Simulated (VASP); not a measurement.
Level of theory: LDA (Ceperley-Alder, Perdew-Zunger), VASP's LDA PAW potentials (set 64) (plane waves; VASP).

VASP ran on this input.

### INCAR
```
SYSTEM = NiO
PREC = Accurate
ENCUT = 400
EDIFF = 1E-6
NELM = 100
ALGO = Normal
LREAL = .FALSE.
LASPH = .TRUE.
ISMEAR = -1
SIGMA = 0.01
LMAXMIX = 4
LWAVE = .FALSE.
LCHARG = .FALSE.
ISIF = 2
ISPIN = 2
LORBIT = 11
```

**POSCAR**
```
NiO
2.9601890
  0.0000000000   0.7071068773   0.7071068773
  0.7071068773   0.0000000000   0.7071068773
  0.7071068773   0.7071068773   0.0000000000
Ni O
1 1
direct
 -0.0230200000   0.0086340000   0.0026810000
  0.5230200000   0.4913660000   0.4973190000
```

### KPOINTS
```
kpoints
0
G
 8 8 8
```

POTCAR, in this order: Ni O (LDA.64 set). Program: vasp_std. The INCAR's line for the spin-polarised start is left out here.

Output

**OSZICAR**
```
       N       E                     dE             d eps       ncg     rms          rms(c)
DAV:   1     0.680499880125E+02    0.68050E+02   -0.69564E+03 14390   0.130E+03
DAV:   2    -0.114561825881E+02   -0.79506E+02   -0.70722E+02 14523   0.255E+02
DAV:   3    -0.155347771732E+02   -0.40786E+01   -0.39390E+01 15280   0.653E+01
DAV:   4    -0.155755264587E+02   -0.40749E-01   -0.40730E-01 14742   0.646E+00
DAV:   5    -0.155763866888E+02   -0.86023E-03   -0.86022E-03 15144   0.960E-01    0.149E+01
DAV:   6    -0.147087022347E+02    0.86768E+00   -0.21005E+01 14662   0.907E+01    0.199E+01
DAV:   7    -0.132907566286E+02    0.14179E+01   -0.71698E+00 15334   0.740E+01    0.556E+00
DAV:   8    -0.132627604395E+02    0.27996E-01   -0.45568E-01 16504   0.980E+00    0.268E+00
DAV:   9    -0.132592436661E+02    0.35168E-02   -0.33527E-02 17539   0.319E+00    0.635E-01
DAV:  10    -0.132584507152E+02    0.79295E-03   -0.76488E-03 16116   0.195E+00    0.275E-01
DAV:  11    -0.132588843202E+02   -0.43361E-03   -0.97521E-04 16882   0.524E-01    0.117E-01
DAV:  12    -0.132589268108E+02   -0.42491E-04   -0.63314E-05 17338   0.137E-01    0.323E-02
DAV:  13    -0.132589277291E+02   -0.91833E-06   -0.54855E-06 15329   0.425E-02
   1 F= -.13258928E+02 E0= -.13258844E+02  d E =-.167679E-03  mag=     0.7307
```

OUTCAR:
```
------------------------ aborting loop because EDIFF is reached ----------------------------------------
  FORCE on cell =-STRESS in cart. coord.  units (eV):
  Direction    XX          YY          ZZ          XY          YZ          ZX
  --------------------------------------------------------------------------------------
  Total       -2.9549755     -2.8051822     -2.9128810     -0.0179595      0.0223992     -0.0133323
  in kB     -258.1195901   -245.0350206   -254.4425965     -1.5687737      1.9565915     -1.1645911
  external PRESSURE =    -252.5324024 kB  Pullay stress =       0.0000000 kB
  volume of cell :       18.34
      direct lattice vectors                 reciprocal lattice vectors
     0.000000000  2.093170000  2.093170000    -0.238872141  0.238872141  0.238872141
     2.093170000  0.000000000  2.093170000     0.238872141 -0.238872141  0.238872141
     2.093170000  2.093170000  0.000000000     0.238872141  0.238872141 -0.238872141
 POSITION                                       TOTAL-FORCE (eV/Angst)
 -----------------------------------------------------------------------------------
      0.02368      2.05060      2.06306        -0.132014      0.262473      0.172508
      2.06949      2.13574      2.12328         0.132014     -0.262473     -0.172508
 -----------------------------------------------------------------------------------
    total drift:                                0.000038     -0.000530     -0.000468
  FREE ENERGIE OF THE ION-ELECTRON SYSTEM (eV)
  ---------------------------------------------------
  free  energy   TOTEN  =       -13.2589277291 eV

  energy  without entropy=      -13.2587600502  energy(sigma->0) =      -13.25884389

 total charge

# of ion       s       p       d       tot
------------------------------------------
    1        0.332   0.398   8.342   9.072
    2        1.583   3.355   0.000   4.938
--------------------------------------------------
tot          1.916   3.753   8.342  14.010

 magnetization (x)

# of ion       s       p       d       tot
------------------------------------------
    1        0.007   0.009   0.584   0.599
    2        0.012   0.097   0.000   0.108
--------------------------------------------------
tot          0.018   0.106   0.584   0.708
```
(Selected blocks of OUTCAR.)

At this cut-off the stress carries a Pulay error, which pulls relaxed volumes low. The run has a spin-polarised start. The cell holds a single Ni atom, so all Ni moments are parallel (ferromagnetic). NiO's true ground state is antiferromagnetic and needs a larger cell, so the energy and moments here are not those of the ground state.

The structure comes from a computed database's NiO entry; how it stands against other phases isn't given here. The cell was not relaxed at this level, atoms are displaced from their ideal sites. The k-mesh is coarse (spacing up to 0.32 per Å, 2π included), so the numbers may not be converged in it. The run is one of a series of settings (GGA removed, POTCAR Ni O (LDA.64 set) against the base run), some of them coarse on purpose.
